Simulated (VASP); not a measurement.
These are PBE GGA, VASP's PBE PAW potentials (set 64) (plane waves; VASP) values and carry that method's errors.

VASP input:

### INCAR
```
EDIFFG = -0.03   ! ionic stop
GGA = PE   ! PBE
ISMEAR = 1   ! Methfessel-Paxton
ISIF = 2
LREAL = .False.   ! projection in real space or not
NSW = 50
LMAXMIX = 4   ! l cut-off of mixed one-centre charges
IBRION = 2   ! conjugate gradients
IDIPOL = 3
LASPH = .True.
NELM = 100   ! most electronic steps
SYSTEM = Ag16F
ENCUT = 400
ALGO = Normal   ! blocked Davidson
SIGMA = 0.1   ! width (eV)
NELMIN = 4
LWAVE = .True.
PREC = Normal
LDIPOL = .True.
EDIFF = 1E-5   ! SCF stop (eV)
DIPOL = 0.5 0.5 0.5
LCHARG = .False.
```

### POSCAR
```
Ag16F
1
    5.8654118046     0.0000000000     0.0000000000
    0.0000000000     5.8654118046     0.0000000000
    0.0000000000     0.0000000000    20.4179376039
Ag F
16 1
Direct
  0.2500000000   0.2500000000   0.3476530000
  0.7500000000   0.2500000000   0.3476530000
  0.2500000000   0.7500000000   0.3476530000
  0.7500000000   0.7500000000   0.3476530000
  0.0000000000   0.0000000000   0.4492180000
  0.5000000000   0.0000000000   0.4492180000
  0.0000000000   0.5000000000   0.4492180000
  0.5000000000   0.5000000000   0.4492180000
  0.2500000000   0.2500000000   0.5507820000
  0.7500000000   0.2500000000   0.5507820000
  0.2500000000   0.7500000000   0.5507820000
  0.7500000000   0.7500000000   0.5507820000
  0.0000000000   0.0000000000   0.6523470000
  0.5000000000   0.0000000000   0.6523470000
  0.0000000000   0.5000000000   0.6523470000
  0.5000000000   0.5000000000   0.6523470000
  0.0000000000   0.0000000000   0.7526690000
```

File KPOINTS:
```
Automatic mesh
0
Gamma
5 5 1
0 0 0
```

POTCAR, in this order: Ag F (PBE.64 set). Program: vasp_std.

What VASP printed:

### OSZICAR
```
...
DAV:  21    -0.437677680319E+02   -0.42049E-05   -0.49839E-06   857   0.112E-02
   1 F= -.43767768E+02 E0= -.43769629E+02  d E =-.437678E+02
       N       E                     dE             d eps       ncg     rms          rms(c)
DAV:   1    -0.437784775200E+02   -0.10714E-01   -0.58811E+00  1318   0.672E+00    0.148E-01
DAV:   2    -0.437820106109E+02   -0.35331E-02   -0.38008E-02  1435   0.853E-01    0.153E-01
DAV:   3    -0.437819428170E+02    0.67794E-04   -0.17868E-03  1460   0.260E-01    0.977E-02
DAV:   4    -0.437819491546E+02   -0.63376E-05   -0.85176E-04  1372   0.219E-01    0.757E-02
DAV:   5    -0.437818776401E+02    0.71515E-04   -0.81046E-04  1368   0.207E-01    0.177E-02
DAV:   6    -0.437818801571E+02   -0.25170E-05   -0.11941E-04  1448   0.640E-02    0.147E-02
DAV:   7    -0.437818770423E+02    0.31148E-05   -0.66133E-06   798   0.982E-03
   2 F= -.43781877E+02 E0= -.43784194E+02  d E =-.141090E-01
       N       E                     dE             d eps       ncg     rms          rms(c)
DAV:   1    -0.437834844337E+02   -0.16043E-02   -0.11743E+01  1308   0.949E+00    0.211E-01
DAV:   2    -0.437905291781E+02   -0.70447E-02   -0.75657E-02  1425   0.120E+00    0.211E-01
DAV:   3    -0.437903899541E+02    0.13922E-03   -0.36540E-03  1453   0.375E-01    0.133E-01
DAV:   4    -0.437903922017E+02   -0.22476E-05   -0.17762E-03  1354   0.316E-01    0.102E-01
DAV:   5    -0.437902444319E+02    0.14777E-03   -0.15348E-03  1355   0.285E-01    0.236E-02
DAV:   6    -0.437902507461E+02   -0.63142E-05   -0.21741E-04  1449   0.851E-02    0.195E-02
DAV:   7    -0.437902462160E+02    0.45301E-05   -0.12021E-05   832   0.123E-02
   3 F= -.43790246E+02 E0= -.43793040E+02  d E =-.224782E-01
       N       E                     dE             d eps       ncg     rms          rms(c)
DAV:   1    -0.437862170841E+02    0.40337E-02   -0.37374E+00  1316   0.564E+00    0.383E-01
DAV:   2    -0.437948245063E+02   -0.86074E-02   -0.89515E-02  1348   0.866E-01    0.258E-01
DAV:   3    -0.437947094560E+02    0.11505E-03   -0.27457E-03  1386   0.334E-01    0.121E-01
DAV:   4    -0.437948775851E+02   -0.16813E-03   -0.49844E-03  1373   0.510E-01    0.118E-01
DAV:   5    -0.437945270133E+02    0.35057E-03   -0.29343E-03  1400   0.415E-01    0.290E-02
DAV:   6    -0.437945294264E+02   -0.24131E-05   -0.28041E-04  1465   0.875E-02    0.190E-02
DAV:   7    -0.437945304989E+02   -0.10725E-05   -0.17557E-05   973   0.156E-02
   4 F= -.43794530E+02 E0= -.43797629E+02  d E =-.428428E-02
       N       E                     dE             d eps       ncg     rms          rms(c)
DAV:   1    -0.437942371213E+02    0.29231E-03   -0.22777E-01  1316   0.140E+00    0.973E-02
DAV:   2    -0.437947628002E+02   -0.52568E-03   -0.54674E-03  1333   0.212E-01    0.631E-02
DAV:   3    -0.437947547498E+02    0.80504E-05   -0.10632E-04  1364   0.612E-02    0.291E-02
DAV:   4    -0.437947675545E+02   -0.12805E-04   -0.21119E-04   915   0.105E-01    0.276E-02
DAV:   5    -0.437947502877E+02    0.17267E-04   -0.13645E-04   982   0.884E-02    0.767E-03
DAV:   6    -0.437947537176E+02   -0.34299E-05   -0.16236E-05   877   0.219E-02
   5 F= -.43794754E+02 E0= -.43797920E+02  d E =-.450750E-02
       N       E                     dE             d eps       ncg     rms          rms(c)
DAV:   1    -0.437951436535E+02   -0.39337E-03   -0.23521E+00  1308   0.440E+00    0.123E-01
DAV:   2    -0.437976967679E+02   -0.25531E-02   -0.26520E-02  1338   0.589E-01    0.796E-02
DAV:   3    -0.437976839206E+02    0.12847E-04   -0.81537E-04  1435   0.171E-01    0.524E-02
DAV:   4    -0.437976722855E+02    0.11635E-04   -0.39628E-04  1336   0.151E-01    0.424E-02
DAV:   5    -0.437976674323E+02    0.48532E-05   -0.23195E-04  1360   0.989E-02    0.112E-02
DAV:   6    -0.437976730315E+02   -0.55992E-05   -0.43546E-05  1187   0.322E-02
   6 F= -.43797673E+02 E0= -.43801131E+02  d E =-.291931E-02
       N       E                     dE             d eps       ncg     rms          rms(c)
DAV:   1    -0.437798224172E+02    0.17845E-01   -0.21194E+01  1308   0.132E+01    0.376E-01
DAV:   2    -0.438029106911E+02   -0.23088E-01   -0.23861E-01  1318   0.176E+00    0.230E-01
DAV:   3    -0.438027951741E+02    0.11552E-03   -0.57641E-03  1443   0.423E-01    0.153E-01
DAV:   4    -0.438027628190E+02    0.32355E-04   -0.30835E-03  1321   0.427E-01    0.121E-01
DAV:   5    -0.438026379302E+02    0.12489E-03   -0.23273E-03  1373   0.329E-01    0.399E-02
DAV:   6    -0.438026479321E+02   -0.10002E-04   -0.48859E-04  1403   0.114E-01    0.247E-02
DAV:   7    -0.438026504066E+02   -0.24746E-05   -0.49703E-05  1221   0.230E-02
   7 F= -.43802650E+02 E0= -.43806797E+02  d E =-.789669E-02
       N       E                     dE             d eps       ncg     rms          rms(c)
DAV:   1    -0.438004291056E+02    0.22188E-02   -0.23948E+00  1308   0.444E+00    0.128E-01
DAV:   2    -0.438030382809E+02   -0.26092E-02   -0.27157E-02  1338   0.597E-01    0.839E-02
DAV:   3    -0.438030278504E+02    0.10430E-04   -0.88909E-04  1432   0.179E-01    0.540E-02
DAV:   4    -0.438030195605E+02    0.82899E-05   -0.45107E-04  1355   0.162E-01    0.442E-02
DAV:   5    -0.438030113298E+02    0.82307E-05   -0.25639E-04  1350   0.105E-01    0.117E-02
DAV:   6    -0.438030170780E+02   -0.57482E-05   -0.44160E-05  1195   0.310E-02
   8 F= -.43803017E+02 E0= -.43807317E+02  d E =-.826336E-02
       N       E                     dE             d eps       ncg     rms          rms(c)
DAV:   1    -0.438012845924E+02    0.17267E-02   -0.16332E+00  1316   0.378E+00    0.161E-01
DAV:   2    -0.438036729275E+02   -0.23883E-02   -0.24782E-02  1328   0.517E-01    0.950E-02
DAV:   3    -0.438036498277E+02    0.23100E-04   -0.56941E-04  1463   0.150E-01    0.498E-02
DAV:   4    -0.438036689788E+02   -0.19151E-04   -0.73437E-04  1365   0.199E-01    0.461E-02
DAV:   5    -0.438036180855E+02    0.50893E-04   -0.43623E-04  1110   0.157E-01    0.993E-03
DAV:   6    -0.438036207144E+02   -0.26288E-05   -0.55768E-05  1152   0.400E-02
   9 F= -.43803621E+02 E0= -.43808058E+02  d E =-.603636E-03
       N       E                     dE             d eps       ncg     rms          rms(c)
DAV:   1    -0.438035821177E+02    0.35968E-04   -0.40386E-02  1321   0.595E-01    0.229E-02
DAV:   2    -0.438036423952E+02   -0.60277E-04   -0.61176E-04  1372   0.859E-02    0.164E-02
DAV:   3    -0.438036440338E+02   -0.16386E-05   -0.28497E-05   877   0.390E-02    0.954E-03
DAV:   4    -0.438036448611E+02   -0.82735E-06   -0.18138E-05   801   0.316E-02
  10 F= -.43803645E+02 E0= -.43808054E+02  d E =-.627783E-03
       N       E                     dE             d eps       ncg     rms          rms(c)
DAV:   1    -0.438033009538E+02    0.34308E-03   -0.70470E-01  1308   0.233E+00    0.103E-01
DAV:   2    -0.438037821745E+02   -0.48122E-03   -0.52960E-03  1382   0.309E-01    0.852E-02
DAV:   3    -0.438037774041E+02    0.47704E-05   -0.49221E-04  1378   0.149E-01    0.455E-02
DAV:   4    -0.438037814260E+02   -0.40220E-05   -0.55644E-04  1346   0.176E-01    0.303E-02
DAV:   5    -0.438037546063E+02    0.26820E-04   -0.24284E-04  1173   0.120E-01    0.609E-03
DAV:   6    -0.438037562491E+02   -0.16428E-05   -0.14658E-05   868   0.172E-02
  11 F= -.43803756E+02 E0= -.43808238E+02  d E =-.111388E-03
       N       E                     dE             d eps       ncg     rms          rms(c)
DAV:   1    -0.438037534643E+02    0.11420E-05   -0.11639E-01  1308   0.947E-01    0.409E-02
DAV:   2    -0.438038346965E+02   -0.81232E-04   -0.87376E-04  1349   0.124E-01    0.342E-02
DAV:   3    -0.438038329568E+02    0.17397E-05   -0.70656E-05   984   0.553E-02    0.184E-02
DAV:   4    -0.438038340498E+02   -0.10930E-05   -0.88481E-05   850   0.700E-02
  12 F= -.43803834E+02 E0= -.43808298E+02  d E =-.189189E-03
```

OUTCAR:
```
------------------------ aborting loop because EDIFF is reached ----------------------------------------
  FORCE on cell =-STRESS in cart. coord.  units (eV):
  Direction    XX          YY          ZZ          XY          YZ          ZX
  --------------------------------------------------------------------------------------
  Total       -4.6004182     -4.6004182     -1.9461203      0.0000000      0.0000000      0.0000000
  in kB      -10.4929838    -10.4929838     -4.4388593      0.0000000      0.0000000      0.0000000
  external PRESSURE =      -8.4749423 kB  Pullay stress =       0.0000000 kB
  volume of cell :      702.44
      direct lattice vectors                 reciprocal lattice vectors
     5.865411805  0.000000000  0.000000000     0.170491013  0.000000000  0.000000000
     0.000000000  5.865411805  0.000000000     0.000000000  0.170491013  0.000000000
     0.000000000  0.000000000 20.417937604     0.000000000  0.000000000  0.048976543
 POSITION                                       TOTAL-FORCE (eV/Angst)
 -----------------------------------------------------------------------------------
      1.47263      1.47263      7.14811        -0.001820     -0.001820      0.004157
      4.39279      1.47263      7.14811         0.001820     -0.001820      0.004157
      1.47263      4.39279      7.14811        -0.001820      0.001820      0.004157
      4.39279      4.39279      7.14811         0.001820      0.001820      0.004157
      0.00000      0.00000      9.16428        -0.000000      0.000000      0.002307
      2.93271      0.00000      9.17297        -0.000000      0.000000     -0.002512
      0.00000      2.93271      9.17297        -0.000000      0.000000     -0.002512
      2.93271      2.93271      9.17589        -0.000000      0.000000     -0.000890
      1.46077      1.46077     11.25298         0.003005      0.003005      0.002408
      4.40465      1.46077     11.25298        -0.003005      0.003005      0.002408
      1.46077      4.40465     11.25298         0.003005     -0.003005      0.002408
      4.40465      4.40465     11.25298        -0.003005     -0.003005      0.002408
      0.00000      0.00000     13.25615        -0.000000      0.000000     -0.011609
      2.93271      0.00000     13.31157        -0.000000      0.000000     -0.011770
      0.00000      2.93271     13.31157        -0.000000      0.000000     -0.011770
      2.93271      2.93271     13.23328        -0.000000      0.000000      0.025028
      0.00000      0.00000     15.30846        -0.000000      0.000000     -0.012530
 -----------------------------------------------------------------------------------
    total drift:                                0.000000      0.000000     -0.019902
  FREE ENERGIE OF THE ION-ELECTRON SYSTEM (eV)
  ---------------------------------------------------
  free  energy   TOTEN  =       -43.8038340498 eV

  energy  without entropy=      -43.8172254826  energy(sigma->0) =      -43.80829786

 reached required accuracy - stopping structural energy minimisation
```
(Selected blocks of OUTCAR.)

### CONTCAR
```
Ag16F
   1.00000000000000
     5.8654118045999999    0.0000000000000000    0.0000000000000000
     0.0000000000000000    5.8654118045999999    0.0000000000000000
     0.0000000000000000    0.0000000000000000   20.4179376039000005
  Ag              F
    16     1
Direct
     0.2510696163588328    0.2510696163588328    0.3500894814046577
     0.7489303836411670    0.2510696163588328    0.3500894814046577
     0.2510696163588328    0.7489303836411670    0.3500894814046577
     0.7489303836411670    0.7489303836411670    0.3500894814046577
     0.0000000000000000    0.0000000000000000    0.4488347875187158
     0.5000000000000000    0.0000000000000000    0.4492601541750713
     0.0000000000000000    0.5000000000000000    0.4492601541750713
     0.5000000000000000    0.5000000000000000    0.4494034548871967
     0.2490473190161267    0.2490473190161267    0.5511318622824657
     0.7509526809838732    0.2490473190161267    0.5511318622824657
     0.2490473190161267    0.7509526809838732    0.5511318622824657
     0.7509526809838732    0.7509526809838732    0.5511318622824657
     0.0000000000000000    0.0000000000000000    0.6492404507429536
     0.5000000000000000    0.0000000000000000    0.6519545503313113
     0.0000000000000000    0.5000000000000000    0.6519545503313113
     0.5000000000000000    0.5000000000000000    0.6481201374250963
     0.0000000000000000    0.0000000000000000    0.7497553856647754
```

Only the atoms moved and the cell was held fixed, so stress is left over. At this cut-off it also carries a Pulay error.

The cell is a thin slab with vacuum, built from Ag (fcc): (100) face, F adsorbed on top of an Ag atom. Symmetry keeps F above that atom during the relaxation, so this run doesn't show that the site is stable or the preferred one.
